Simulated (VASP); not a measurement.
# C₂H₆S: convergence, nudged elastic band

C₂H₆S, molecule in box, 9 atoms in the cell. PBE, nudged elastic band; PAW potentials C, S, H (PBE set). VASP 6.6.1.

Wanted: barrier within 0.02 eV.

Path: methyl rotation in CH3CH2SH.

The series start from Moving images: 3; Force threshold EDIFFG (eV/Å): -0.05; Optimiser of the band: quasi-Newton, POTIM 0.3; Spring constant SPRING: -5; First guess of the path: IDPP. Each series keeps the choices made before it, and each single choice may use up half of a tolerance. Times cover all steps of a run.

## Moving images

| Moving images | Barrier (eV) |
|---|---|
| 1 | 0.127 |
| 3 | 0.126 |
| 5 | 0.127 |
| 7 (reference) | 0.126 |

Chosen: 1, the loosest value from which every tighter one stays within half of the tolerance.

## Force threshold EDIFFG (eV/Å)

| Force threshold EDIFFG (eV/Å) | Barrier (eV) |
|---|---|
| -0.3 | 0.144 |
| -0.1 | 0.128 |
| -0.05 | 0.127 |
| -0.02 (reference) | 0.126 |

Chosen: -0.1.

## Optimiser of the band

| Optimiser of the band | Barrier (eV) | Time (s) |
|---|---|---|
| quasi-Newton, POTIM 0.3 | 0.128 | 240 |
| quasi-Newton, POTIM 0.5 | 0.128 | 233 |
| quasi-Newton, POTIM 0.3, 2 steps kept | 0.129 | 227 |
| velocity quench, POTIM 0.1 | 0.129 | 226 |
| damped dynamics, POTIM 0.2, SMASS 0.8 | 0.129 | 211 |
| damped dynamics, POTIM 0.1, SMASS 2 (steepest descent) | 0.130 | 253 |

Chosen: damped dynamics, POTIM 0.2, SMASS 0.8; it saves 29.0 s of 240.

## Spring constant SPRING

| Spring constant SPRING | Barrier (eV) | Time (s) |
|---|---|---|
| -5 | 0.129 | 211 |
| -1 | 0.129 | 217 |
| -15 | 0.129 | 214 |
| 0 | 0.129 | 213 |

Chosen: -5; no other choice that stays within half of the tolerance saves 30 % of the time.

## First guess of the path

| First guess of the path | Barrier (eV) |
|---|---|
| IDPP | 0.129 |
| linear | 0.129 |
| linear, without the guessed midpoint | no result |

Chosen: IDPP.

A joint check of all choices isn't shown.

## The input

INCAR.step1:
```
PREC     = Normal         # precision mode
ENCUT    = 400            # plane-wave cutoff, eV
EDIFF    = 1E-6           # SCF threshold, eV
ISMEAR   = 0              # smearing method
SIGMA    = 0.01           # smearing width, eV
ISYM     = 0            
LREAL    = False          # projectors in reciprocal space
LASPH    = True           # aspherical terms in the spheres
NELM     = 100            # most SCF steps
ALGO     = Normal         # electronic algorithm
LWAVE    = False          # write WAVECAR
LCHARG   = False          # write CHGCAR
IBRION   = 2              # ionic algorithm
NSW      = 100            # ionic steps
ISIF     = 2              # what is computed and relaxed
EDIFFG   = -0.02          # ionic threshold
POTIM    = 0.5            # step
```

INCAR.step3, as INCAR.step1 but for:
```
- IBRION = 2
- ISIF = 2
- EDIFFG = -0.02
- POTIM = 0.5
+ IBRION = 3
+ POTIM = 0.2
+ EDIFFG = -0.1
+ SPRING = -5
+ IMAGES = 1
+ SMASS = 0.8
```

KPOINTS:
```
k-points
0
Gamma
  1 1 1
```

00/POSCAR:
```
H6C2S
1.0
   11.0000000000      0.0000000000      0.0000000000
    0.0000000000      9.5000000000      0.0000000000
    0.0000000000      0.0000000000      9.0000000000
C S H
2 1 6
Direct
    0.6395133217      0.5277560417      0.4999646399
    0.5016962220      0.5436526949      0.4999646437
    0.4325224905      0.3683003640      0.4999642851
    0.3153649737      0.4108210098      0.4999644511
    0.4711063047      0.6010627523      0.5991361152
    0.4711062819      0.6010628351      0.4007932262
    0.6829780575      0.6319680119      0.4999645538
    0.6708855433      0.4702169514      0.5988783987
    0.6708855543      0.4702169179      0.4010509385
```

01/POSCAR:
```
H6C2S
1.0
   11.0000000000      0.0000000000      0.0000000000
    0.0000000000      9.5000000000      0.0000000000
    0.0000000000      0.0000000000      9.0000000000
C S H
2 1 6
Direct
    0.6391627333      0.5277145594      0.4998146729
    0.5014951878      0.5431882436      0.4998146729
    0.4327617333      0.3686939278      0.4998146729
    0.3164637333      0.4111724541      0.4998146729
    0.4719524606      0.6010903489      0.5982361174
    0.4719524606      0.6010903489      0.4013932285
    0.6775774977      0.5776864349      0.5986067715
    0.6656108129      0.4168661468      0.5002873326
    0.6790821301      0.5775551146      0.4018991104
```

02/POSCAR:
```
H6C2S
1.0
   11.0000000000      0.0000000000      0.0000000000
    0.0000000000      9.5000000000      0.0000000000
    0.0000000000      0.0000000000      9.0000000000
C S H
2 1 6
Direct
    0.6394745479      0.5275105691      0.5001546232
    0.5016415986      0.5438985100      0.4997510438
    0.4322990513      0.3685431979      0.4997007343
    0.3151781253      0.4110767354      0.4998148897
    0.4710701838      0.6015847297      0.5987730006
    0.4712981974      0.6015146451      0.4005884219
    0.6704931732      0.4698188234      0.5991110520
    0.6709690760      0.4697444220      0.4014733099
    0.6836347962      0.6313659464      0.5003141767
```

POSCAR.step1:
```
H6C2S
1.0
   11.0000000000      0.0000000000      0.0000000000
    0.0000000000      9.5000000000      0.0000000000
    0.0000000000      0.0000000000      9.0000000000
C S H
2 1 6
Direct
    0.6391558914      0.5276329474      0.4999645836
    0.5014883459      0.5431066316      0.4999645836
    0.4327548914      0.3686123158      0.4999645836
    0.3164568914      0.4110908421      0.4999645836
    0.4719456186      0.6010087368      0.5983860280
    0.4719456186      0.6010087368      0.4015431391
    0.6820795277      0.6313876842      0.4999645836
    0.6701159823      0.4706048421      0.5983528058
    0.6701159823      0.4706048421      0.4015763613
```

POSCAR.step2:
```
H6C2S
1.0
   11.0000000000      0.0000000000      0.0000000000
    0.0000000000      9.5000000000      0.0000000000
    0.0000000000      0.0000000000      9.0000000000
C S H
2 1 6
Direct
    0.6391764171      0.5278777834      0.4998146729
    0.5015088717      0.5433514676      0.4998146729
    0.4327754171      0.3688571519      0.4998146729
    0.3164774171      0.4113356782      0.4998146729
    0.4719661444      0.6012535729      0.5982361174
    0.4719661444      0.6012535729      0.4013932285
    0.6685734376      0.4702839362      0.5986067715
    0.6700717915      0.4700777240      0.4018991104
    0.6835431086      0.6307666918      0.5002873326
```

Commands (each step's output is kept before the next begins):
```
cat potpaw_PBE.64/C/POTCAR potpaw_PBE.64/S/POTCAR potpaw_PBE.64/H/POTCAR > POTCAR
cp INCAR.step1 INCAR
cp POSCAR.step1 POSCAR
mpirun -np 2 vasp_gam > vasp.out
cp POSCAR.step2 POSCAR
mpirun -np 2 vasp_gam > vasp.out
# 00 and 02 hold the relaxed ends; the images between are interpolated (pair-distance (IDPP), through a guessed midpoint)
cp INCAR.step3 INCAR
mpirun -np 1 vasp_gam > vasp.out
```

Limits: a single image in the middle can't show two humps with a dip between them, and says nothing of the springs.

The chosen input took VASP 6.6.1 211 s on 2 cores (Intel Xeon Platinum 8259CL @ 2.50GHz (Skylake/Cascade Lake)), a shared host.
